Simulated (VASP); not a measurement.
Calculation: LDA (Ceperley-Alder, Perdew-Zunger), VASP's LDA PAW potentials (set 64) (plane waves; VASP 6.6.1).

Input for VASP

**INCAR**
```
ALGO = Normal
EDIFF = 1E-6
EDIFFG = -0.02
ENCUT = 500
IBRION = 2
ISIF = 3
ISMEAR = 1
LASPH = T
LCHARG = F
LMAXMIX = 4
LREAL = F
LWAVE = F
NELM = 100
NSW = 40
PREC = Accurate
PSTRESS = 300
SIGMA = 0.1
SYSTEM = Sc
```

KPOINTS:
```
Automatic mesh
0
Gamma
14 14 8
0 0 0
```

POSCAR:
```
Sc
1
    1.4543848049    -2.5190682270     0.0000000000
    1.4543848049     2.5190682270     0.0000000000
    0.0000000000     0.0000000000     4.5178158187
Sc
2
Direct
  0.3333330000   0.6666670000   0.2500000000
  0.6666670000   0.3333330000   0.7500000000
```

POTCAR, in this order: Sc_sv (LDA.64 set). Program: vasp_std.

Output

### OUTCAR
```
 ion  position               nearest neighbor table
   1  0.333  0.667  0.250-   2 2.81   2 2.81   2 2.81   2 2.81   2 2.81   2 2.81
   2  0.667  0.333  0.750-   1 2.81   1 2.81   1 2.81   1 2.81   1 2.81   1 2.81
  LATTYP: Found a hexagonal cell.
 ALAT       =     2.9087694809
 C/A-ratio  =     1.5531707990
 Subroutine PRICEL returns:
 Original cell was already a primitive cell.
 Subroutine GETGRP returns: Found 24 space group operations
The static configuration has the point symmetry D_3d.
 The point group associated with its full space group is D_6h.
The dynamic configuration has the point symmetry D_3d.
 Subroutine INISYM returns: Found 24 space group operations
 Subroutine IBZKPT returns following result:
 Found    120 irreducible k-points:

 Following reciprocal coordinates:
            Coordinates               Weight
  0.000000  0.000000  0.000000      1.000000
  0.071429  0.000000  0.000000      6.000000
  0.142857  0.000000  0.000000      6.000000
  0.214286  0.000000  0.000000      6.000000
  0.285714  0.000000  0.000000      6.000000
  0.357143  0.000000  0.000000      6.000000
  0.428571  0.000000  0.000000      6.000000
  0.500000  0.000000  0.000000      3.000000
  0.071429  0.071429  0.000000      6.000000
  0.142857  0.071429  0.000000     12.000000
  0.214286  0.071429  0.000000     12.000000
  0.285714  0.071429  0.000000     12.000000
  0.357143  0.071429  0.000000     12.000000
  0.428571  0.071429  0.000000     12.000000
  0.142857  0.142857  0.000000      6.000000
  0.214286  0.142857  0.000000     12.000000
  0.285714  0.142857  0.000000     12.000000
  0.357143  0.142857  0.000000     12.000000
  0.428571  0.142857  0.000000      6.000000
  0.214286  0.214286  0.000000      6.000000
  0.285714  0.214286  0.000000     12.000000
  0.357143  0.214286  0.000000     12.000000
...
```

OSZICAR:
```
       N       E                     dE             d eps       ncg     rms          rms(c)
DAV:   1     0.360736124366E+03    0.36074E+03   -0.11028E+04  3648   0.171E+03
DAV:   2     0.767225650765E+01   -0.35306E+03   -0.34858E+03  4977   0.695E+02
DAV:   3    -0.130292700479E+02   -0.20702E+02   -0.20279E+02  6099   0.214E+02
DAV:   4    -0.133596520999E+02   -0.33038E+00   -0.30775E+00  5200   0.199E+01
DAV:   5    -0.133658203204E+02   -0.61682E-02   -0.60791E-02  6065   0.296E+00    0.129E+01
DAV:   6    -0.126578270150E+02    0.70799E+00   -0.13744E+00  4524   0.183E+01    0.494E+00
DAV:   7    -0.125333721141E+02    0.12445E+00   -0.40864E-01  4692   0.926E+00    0.688E-01
DAV:   8    -0.125239164962E+02    0.94556E-02   -0.14804E-02  5192   0.194E+00    0.124E-01
DAV:   9    -0.125238521666E+02    0.64330E-04   -0.82006E-04  5352   0.465E-01    0.159E-02
DAV:  10    -0.125238619768E+02   -0.98102E-05   -0.21899E-05  5871   0.747E-02    0.370E-03
DAV:  11    -0.125238621735E+02   -0.19669E-06   -0.31874E-07  2647   0.860E-03
   1 F= -.63253359E+01 E0= -.63255835E+01  d E =-.632534E+01
```

### OUTCAR
```
------------------------ aborting loop because EDIFF is reached ----------------------------------------
  FORCE on cell =-STRESS in cart. coord.  units (eV):
  Direction    XX          YY          ZZ          XY          YZ          ZX
  --------------------------------------------------------------------------------------
  Total        6.1984845      6.1984838      6.1978356      0.0000000      0.0000000      0.0000000
  in kB      299.9979762    299.9979408    299.9665724      0.0000000      0.0000000      0.0000000
  external PRESSURE =      -0.0125035 kB  Pullay stress =     300.0000000 kB
  volume of cell :       33.10
      direct lattice vectors                 reciprocal lattice vectors
     1.454384805 -2.519068227  0.000000000     0.343787970 -0.198486089  0.000000000
     1.454384805  2.519068227  0.000000000     0.343787970  0.198486089  0.000000000
     0.000000000  0.000000000  4.517815819     0.000000000  0.000000000  0.221345898
 POSITION                                       TOTAL-FORCE (eV/Angst)
 -----------------------------------------------------------------------------------
      1.45438      0.83969      1.12945        -0.000000      0.000000      0.000000
      1.45438     -0.83969      3.38836         0.000000     -0.000000      0.000000
 -----------------------------------------------------------------------------------
    total drift:                               -0.000000      0.000588     -0.000015
  FREE ENERGIE OF THE ION-ELECTRON SYSTEM (eV)
  ---------------------------------------------------
  free  energy   TOTEN  =       -12.5238621735 eV

  energy  without entropy=      -12.5246049838  energy(sigma->0) =      -12.52410978
  enthalpy is  TOTEN    =        -6.3253358713 eV   P V=        6.1985263022

 reached required accuracy - stopping structural energy minimisation
```
(Selected blocks of OUTCAR.)

The crystal is elemental Sc, kept in the hcp structure. It was relaxed first under an external pressure of 30 GPa, where real scandium has already left hcp for another phase.
